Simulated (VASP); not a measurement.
Level of theory: PBE GGA, VASP's PBE PAW potentials (set 64) (plane waves; VASP).

The input files of a VASP run:

### POSCAR
```
LiZn36O36
10.5847750
  0.4659825736  -0.8071056213   0.0000000000
  0.4659825736   0.8071056213   0.0000000000
  0.0000000000   0.0000000000   1.0000000396
Zn O Li
36 36 1
Cartesian
  0.1549788261  -0.0897687120   0.2520267630
  0.1548277500   0.0897445883   0.0031020733
  0.1462205608  -0.0952570410   0.7589488858
  0.1458759033   0.0951423657   0.4894296731
  0.3104947448   0.1796541194   0.2519242108
  0.3105771985   0.3602283067   0.0034541918
  0.3104713537   0.1895136489   0.7590709863
  0.3103870744   0.3588514555   0.4990606278
  0.4664263556   0.4480960476   0.2510009818
  0.4645162313   0.6269022293   0.0034912935
  0.4660227779   0.4480489526   0.7517456702
  0.4658827470   0.6278678167   0.4990649718
  0.3106430594  -0.3612167700   0.2462741536
  0.3105469403  -0.1800627336   0.0033776551
  0.3105327320  -0.3557151421   0.7489796581
  0.3103038224  -0.1906137260   0.4894208914
  0.4658732794  -0.0896066913   0.2523115534
  0.4663559922   0.0898585177   0.0032636537
  0.4746121634  -0.0951512550   0.7592423158
  0.4751988869   0.0954860934   0.4895676134
  0.6233219243   0.1805246160   0.2464087495
  0.6213886225   0.3585064612   0.9969885685
  0.6180679529   0.1773288174   0.7489062022
  0.6201071175   0.3592558366   0.5014257397
  0.4638995402  -0.6266114647   0.2463537389
  0.4658582201  -0.4486320685   0.9969141548
  0.4689954426  -0.6298258467   0.7488091094
  0.4669695408  -0.4479201176   0.5013918177
  0.6206995565  -0.3589559669   0.2510612180
  0.6225218144  -0.1801197631   0.0036922316
  0.6210234015  -0.3589467246   0.7517871759
  0.6206692066  -0.1789784183   0.4993084606
  0.7765294214  -0.0890251671   0.2510605413
  0.7766119489   0.0899054243   0.9969501375
  0.7764534855  -0.0895738099   0.7519068417
  0.7765454045   0.0883535265   0.5015250830
  0.1574359017  -0.0884407559   0.4432584875
  0.1549397252   0.0898091694   0.1922856922
  0.1548229565  -0.0901535646   0.9442059242
  0.1626683267   0.0851775426   0.6850658888
  0.3104910731   0.1770804836   0.4430601648
  0.3105241427   0.3588218904   0.1921034598
  0.3106023186   0.1798103148   0.9443205806
  0.3104608288   0.3609677644   0.6888443706
  0.4661454482   0.4482555638   0.4402354616
  0.4658497865   0.6277813026   0.1921436020
  0.4653120068   0.4486572816   0.9402612923
  0.4635766217   0.6263704508   0.6888537493
  0.3105458479  -0.3652053269   0.4361013693
  0.3105228819  -0.1797345724   0.1925258331
  0.3106275558  -0.3572900052   0.9376191760
  0.3104781754  -0.1714463029   0.6851177664
  0.4631382187  -0.0881623815   0.4434992420
  0.4661929781   0.0899332629   0.1924281876
  0.4662675733  -0.0900366081   0.9443719039
  0.4583871693   0.0852872500   0.6851724997
  0.6266770215   0.1823466008   0.4362647136
  0.6206097151   0.3590098980   0.1863717948
  0.6197791280   0.1784336968   0.9375457534
  0.6215265764   0.3582303532   0.6903417170
  0.4604586522  -0.6248346175   0.4362227758
  0.4666183653  -0.4481131126   0.1863255918
  0.4674159757  -0.6286780674   0.9374439170
  0.4655761932  -0.4488699950   0.6903298181
  0.6207342010  -0.3585805440   0.4402915707
  0.6210046412  -0.1791867158   0.1923682412
  0.6218630042  -0.3583087694   0.9403202805
  0.6232649671  -0.1806582699   0.6890115737
  0.7763166952  -0.0894420849   0.4402669777
  0.7765750600   0.0890386040   0.1863332860
  0.7764680870  -0.0904212159   0.9404113018
  0.7765046114   0.0899526920   0.6904083113
  0.3106122102  -0.0004965489   0.6217636112
```

**KPOINTS**
```
Automatic mesh
0
Gamma
1 1 1
0 0 0
```

**INCAR**
```
# general
SYSTEM    =LiZn36O36
PREC      =Normal
ENCUT     =400
LREAL     =Auto
LASPH     =.TRUE.
ISYM      =0
NELECT    =651.0

# electronic loop
EDIFF     =1E-6
NELM      =100
NELMIN    =4
ALGO      =Fast
LMAXMIX   =4

# smearing
ISMEAR    =0
SIGMA     =0.05

# functional
GGA       =PE

# spin
ISPIN     =2
MAGMOM    =73*0.0137
NUPDOWN   =1

# output
LWAVE     =.TRUE.
LCHARG    =.FALSE.
LORBIT    =11

# other
LHYPERFINE=.TRUE.
```

POTCAR, in this order: Zn O Li (PBE.64 set). Program: vasp_gam. Read from the step before: WAVECAR.

The resulting files:

File OUTCAR:
```
 ion  position               nearest neighbor table
   1  0.222  0.111  0.252-  46 2.00  38 2.00  50 2.00  37 2.02
   2  0.111  0.222  0.003-  63 2.00  38 2.00  39 2.00  43 2.00
   3  0.216  0.098  0.759-  48 1.96  39 1.96  52 2.07  40 2.07  73 2.48
   4  0.098  0.215  0.489-  61 1.93  41 2.01  37 2.01  40 2.08  73 2.46
   5  0.222  0.444  0.252-  42 2.00  38 2.00  54 2.00  41 2.02
   6  0.110  0.556  0.003-  42 2.00  47 2.00  67 2.00  43 2.01
   7  0.216  0.451  0.759-  44 1.96  43 1.96  56 2.07  40 2.07  73 2.48
   8  0.111  0.555  0.499-  45 2.00  65 2.00  44 2.01  41 2.01
   9  0.223  0.778  0.251-  42 2.00  46 2.00  45 2.00  58 2.01
  10  0.110  0.887  0.003-  46 2.00  71 2.00  47 2.00  39 2.01
  11  0.222  0.778  0.752-  47 2.00  44 2.00  48 2.00  60 2.01
  12  0.111  0.889  0.499-  69 2.00  45 2.00  48 2.01  37 2.01
  13  0.557  0.110  0.246-  62 1.99  58 1.99  50 2.00  49 2.01
  14  0.445  0.222  0.003-  51 2.00  50 2.00  39 2.00  55 2.00
  15  0.554  0.113  0.749-  51 2.00  60 2.01  64 2.01  52 2.06
  16  0.451  0.215  0.489-  49 1.93  37 2.01  53 2.01  52 2.08  73 2.45
  17  0.555  0.444  0.252-  66 2.00  54 2.00  50 2.00  53 2.02
  18  0.445  0.556  0.003-  59 2.00  54 2.00  43 2.00  55 2.00
  19  0.568  0.450  0.759-  68 1.96  55 1.96  52 2.07  56 2.07  73 2.48
  20  0.451  0.569  0.490-  57 1.93  41 2.01  53 2.01  56 2.08  73 2.45
  21  0.557  0.781  0.246-  70 1.99  58 1.99  54 2.00  57 2.01
  22  0.445  0.889  0.997-  47 2.00  58 2.00  51 2.01  59 2.01
  23  0.553  0.773  0.749-  59 2.00  72 2.01  60 2.01  56 2.06
  24  0.443  0.888  0.501-  45 1.99  49 2.00  57 2.00  60 2.00
  25  0.886  0.110  0.246-  70 1.99  62 1.99  38 2.00  61 2.01
  26  0.778  0.222  0.997-  67 2.00  62 2.00  63 2.01  51 2.01
  27  0.893  0.113  0.749-  63 2.00  72 2.01  64 2.01  40 2.06
  28  0.779  0.224  0.501-  65 1.99  49 2.00  61 2.00  64 2.00
  29  0.888  0.444  0.251-  42 2.00  66 2.00  65 2.00  62 2.00
  30  0.780  0.556  0.004-  66 2.00  71 2.00  67 2.00  55 2.01
  31  0.889  0.444  0.752-  67 2.00  44 2.00  68 2.00  64 2.01
  32  0.777  0.555  0.499-  69 2.00  65 2.00  68 2.01  53 2.01
  33  0.888  0.778  0.251-  46 2.00  66 2.00  69 2.00  70 2.01
  34  0.778  0.889  0.997-  71 2.00  70 2.00  63 2.01  59 2.01
  35  0.889  0.778  0.752-  71 2.00  68 2.00  48 2.00  72 2.01
  36  0.778  0.888  0.502-  69 1.99  61 2.00  57 2.00  72 2.00
  37  0.224  0.114  0.443-  16 2.01   4 2.01  12 2.01   1 2.02
  38  0.111  0.222  0.192-   2 2.00  25 2.00   1 2.00   5 2.00
  39  0.222  0.110  0.944-   3 1.96   2 2.00  14 2.00  10 2.01
...
```

### OSZICAR
```
       N       E                     dE             d eps       ncg     rms          rms(c)
DAV:   1    -0.317380798159E+03   -0.31738E+03   -0.10861E-05  1504   0.452E-02    0.377E-03
RMM:   2    -0.317380797776E+03    0.38299E-06   -0.68097E-06  1707   0.689E-03    0.370E-03
RMM:   3    -0.317380797438E+03    0.33833E-06   -0.13904E-06  1126   0.310E-03    0.110E-03
RMM:   4    -0.317380797237E+03    0.20087E-06   -0.47142E-07  1096   0.114E-03
   1 F= -.31738080E+03 E0= -.31737256E+03  d E =-.164678E-01  mag=     1.0000
```

### OUTCAR
```
------------------------ aborting loop because EDIFF is reached ----------------------------------------
  FORCE on cell =-STRESS in cart. coord.  units (eV):
  Direction    XX          YY          ZZ          XY          YZ          ZX
  --------------------------------------------------------------------------------------
  Total        5.5782113      6.0358549      5.2372053      0.0087066     -0.0102522      0.0214308
  in kB       10.0191434     10.8411267      9.4066552      0.0156382     -0.0184143      0.0384922
  external PRESSURE =      10.0889751 kB  Pullay stress =       0.0000000 kB
  volume of cell :      892.02
      direct lattice vectors                 reciprocal lattice vectors
     4.932320695 -8.543031402  0.000000000     0.101372159 -0.058527234  0.000000000
     4.932320695  8.543031402  0.000000000     0.101372159  0.058527234  0.000000000
     0.000000000  0.000000000 10.584775419     0.000000000  0.000000000  0.094475316
 POSITION                                       TOTAL-FORCE (eV/Angst)
 -----------------------------------------------------------------------------------
      1.64042     -0.95018      2.66765         0.002104     -0.002533     -0.001113
      1.63882      0.94993      0.03283        -0.008082      0.004989      0.000630
      1.54771     -1.00827      8.03330         0.010691      0.008498      0.017612
      1.54406      1.00706      5.18050        -0.001085      0.003039      0.015488
      3.28652      1.90160      2.66656         0.001570      0.001679     -0.005649
      3.28739      3.81294      0.03656        -0.001041      0.007519      0.007460
      3.28627      2.00596      8.03460        -0.001055     -0.013534      0.012958
      3.28538      3.79836      5.28244         0.001824      0.000910      0.002437
      4.93702      4.74300      2.65679         0.013724     -0.005967      0.004800
      4.91680      6.63562      0.03695        -0.006670     -0.003311      0.005757
      4.93275      4.74250      7.95706        -0.000037      0.001991     -0.014742
      4.93126      6.64584      5.28249        -0.005277     -0.003793      0.003642
      3.28809     -3.82340      2.60676        -0.001111     -0.002904      0.007998
      3.28707     -1.90592      0.03575        -0.001240     -0.009466     -0.002600
      3.28692     -3.76516      7.92778         0.003162     -0.019982     -0.008434
      3.28450     -2.01760      5.18041         0.004331      0.000969      0.013956
      4.93116     -0.94847      2.67066         0.001489     -0.003305     -0.013447
      4.93627      0.95113      0.03455         0.006852      0.005236      0.002683
      5.02366     -1.00715      8.03641        -0.008185      0.006548      0.007299
      5.02987      1.01070      5.18196         0.002745     -0.002864      0.010583
      6.59772      1.91081      2.60818         0.001109     -0.001283      0.010500
      6.57726      3.79471     10.55290        -0.000492     -0.002072     -0.010452
      6.54211      1.87699      7.92700         0.018361      0.012175     -0.008822
      6.56369      3.80264      5.30748         0.003134     -0.002742     -0.012095
      4.91027     -6.63254      2.60760        -0.004376      0.001979      0.010289
      4.93100     -4.74867     10.55211         0.000961      0.002060     -0.008120
      4.96421     -6.66656      7.92598        -0.018649      0.014485     -0.009456
      4.94277     -4.74113      5.30712        -0.005716     -0.002180     -0.008813
      6.56997     -3.79947      2.65743        -0.010231     -0.002553      0.004215
      6.58925     -1.90653      0.03908         0.005715     -0.004904      0.004374
      6.57339     -3.79937      7.95750        -0.005348     -0.002360     -0.011548
      6.56964     -1.89445      5.28507         0.006808     -0.006007     -0.000062
      8.21939     -0.94231      2.65742        -0.002851      0.009735      0.002115
      8.22026      0.95163     10.55249        -0.002138     -0.000712     -0.010090
      8.21859     -0.94812      7.95876         0.001446     -0.001290     -0.010794
      8.21956      0.93520      5.30853        -0.000197      0.003979     -0.012471
      1.66642     -0.93613      4.69179         0.003846      0.000843      0.007085
      1.64000      0.95061      2.03530         0.009275     -0.004487     -0.002763
      1.63877     -0.95426      9.99421        -0.002453      0.002341      0.012607
      1.72181      0.90159      7.25127        -0.003088      0.004252      0.011526
      3.28648      1.87436      4.68969        -0.003195     -0.004159      0.011563
      3.28683      3.79805      2.03337         0.001342     -0.005573      0.001258
      3.28766      1.90325      9.99542        -0.003025     -0.000731      0.012424
      3.28616      3.82076      7.29126         0.003153     -0.004419     -0.005228
      4.93404      4.74468      4.65979        -0.009019      0.005646     -0.007463
      4.93092      6.64492      2.03380         0.002979      0.001254     -0.000070
      4.92522      4.74894      9.95245        -0.006774      0.003017      0.000751
      4.90685      6.62999      7.29136         0.002626     -0.000108     -0.006200
      3.28706     -3.86562      4.61603        -0.000161      0.011757     -0.007937
      3.28681     -1.90245      2.03784        -0.000722      0.008322     -0.005508
      3.28792     -3.78183      9.92449        -0.001333     -0.004363     -0.003990
      3.28634     -1.81472      7.25182         0.000823     -0.003992      0.012399
      4.90221     -0.93318      4.69434         0.000485     -0.002656      0.008930
      4.93455      0.95192      2.03681        -0.010470     -0.004557     -0.003082
      4.93534     -0.95302      9.99596        -0.000933      0.000187      0.017896
      4.85193      0.90275      7.25240         0.004724      0.003106      0.012283
      6.63324      1.93010      4.61776         0.000133     -0.000810     -0.011397
      6.56901      3.80004      1.97270         0.002195      0.001372     -0.001547
      6.56022      1.88868      9.92371         0.003889      0.003209     -0.004785
      6.57872      3.79179      7.30711        -0.010108      0.005613     -0.005825
      4.87385     -6.61373      4.61732        -0.000834      0.001086     -0.011434
      4.93905     -4.74318      1.97221        -0.006536     -0.000914     -0.001614
      4.94749     -6.65442      9.92263        -0.004109      0.001645     -0.002990
      4.92802     -4.75119      7.30699         0.006036      0.004492     -0.005200
      6.57033     -3.79549      4.66039         0.012792      0.000615     -0.007197
      6.57319     -1.89665      2.03617         0.000230      0.000127     -0.005032
      6.58228     -3.79262      9.95308         0.006287     -0.000632      0.000048
      6.59712     -1.91223      7.29303        -0.008191      0.006835     -0.004321
      8.21714     -0.94672      4.66013         0.002619     -0.013643     -0.006698
      8.21987      0.94245      1.97230         0.000324      0.002889     -0.000927
      8.21874     -0.95709      9.95404         0.004205     -0.005333     -0.000699
      8.21913      0.95213      7.30782        -0.000359     -0.007963     -0.004768
      3.28776     -0.00526      6.58123         0.001101      0.003701      0.011816
 -----------------------------------------------------------------------------------
    total drift:                                0.014814     -0.001883     -0.004288
  FREE ENERGIE OF THE ION-ELECTRON SYSTEM (eV)
  ---------------------------------------------------
  free  energy   TOTEN  =      -317.3807972370 eV

  energy  without entropy=     -317.3643294857  energy(sigma->0) =     -317.37256336

 total charge

# of ion       s       p       d       tot
------------------------------------------
    1        0.461   0.453   9.889  10.804
    2        0.463   0.459   9.891  10.812
    3        0.474   0.459   9.885  10.818
    4        0.480   0.471   9.888  10.839
    5        0.461   0.454   9.889  10.804
    6        0.464   0.460   9.891  10.815
    7        0.474   0.459   9.885  10.819
    8        0.463   0.454   9.889  10.806
    9        0.460   0.458   9.891  10.809
   10        0.464   0.460   9.891  10.815
   11        0.463   0.460   9.891  10.814
...
```
(Selected blocks of OUTCAR.)

File OUTCAR:
```
 val. band max:        4.1380205870   @ k =   0.0000   0.0000   0.0000

 cond. band min:       4.2022773399   @ k =   0.0000   0.0000   0.0000


 Fermi energy:         4.1747034869

 spin component 1

 k-point     1 :       0.0000    0.0000    0.0000
  band No.  band energies     occupation
      1     -16.8775      1.00000
      2     -16.5907      1.00000
      3     -16.5212      1.00000
      4     -16.4649      1.00000
      5     -16.4644      1.00000
      6     -16.4444      1.00000
      7     -16.4274      1.00000
      8     -16.4243      1.00000
      9     -16.4237      1.00000
     10     -16.2908      1.00000
     11     -16.2850      1.00000
     12     -16.2845      1.00000
     13     -16.2410      1.00000
     14     -16.2406      1.00000
     15     -16.2232      1.00000
     16     -16.2196      1.00000
     17     -16.2189      1.00000
     18     -16.2150      1.00000
     19     -16.2011      1.00000
     20     -16.1938      1.00000
     21     -16.1932      1.00000
     22     -16.1670      1.00000
     23     -16.1111      1.00000
     24     -16.1104      1.00000
     25     -16.0883      1.00000
     26     -16.0872      1.00000
     27     -16.0705      1.00000
     28     -16.0701      1.00000
     29     -16.0298      1.00000
     30     -16.0257      1.00000
     31     -16.0252      1.00000
     32     -16.0180      1.00000
     33     -16.0078      1.00000
     34     -16.0067      1.00000
     35     -15.9988      1.00000
     36     -15.9982      1.00000
     37      -5.0986      1.00000
     38      -5.0131      1.00000
     39      -5.0128      1.00000
     40      -5.0062      1.00000
     41      -4.9962      1.00000
     42      -4.9960      1.00000
     43      -4.9934      1.00000
     44      -4.9688      1.00000
     45      -4.9686      1.00000
     46      -4.9450      1.00000
     47      -4.9358      1.00000
     48      -4.9355      1.00000
     49      -4.8979      1.00000
...
```

At this cut-off the stress carries a Pulay error, which pulls relaxed volumes low. The cell is charged, with a uniform compensating background.  The supercell is sampled at Γ alone, which is coarse: total energies, pressure and levels can be off, energies of defects by several tenths of an eV.

The cell is a supercell with a defect, built from ZnO (wurtzite): Li_i, charge -2. Interstitial Li is a donor, so at this charge three electrons sit in spread-out conduction-band states of the host, not in a level bound to the defect. The "val. band max" and "cond. band min" printed above are both conduction-band levels, and their distance isn't the band gap of ZnO.
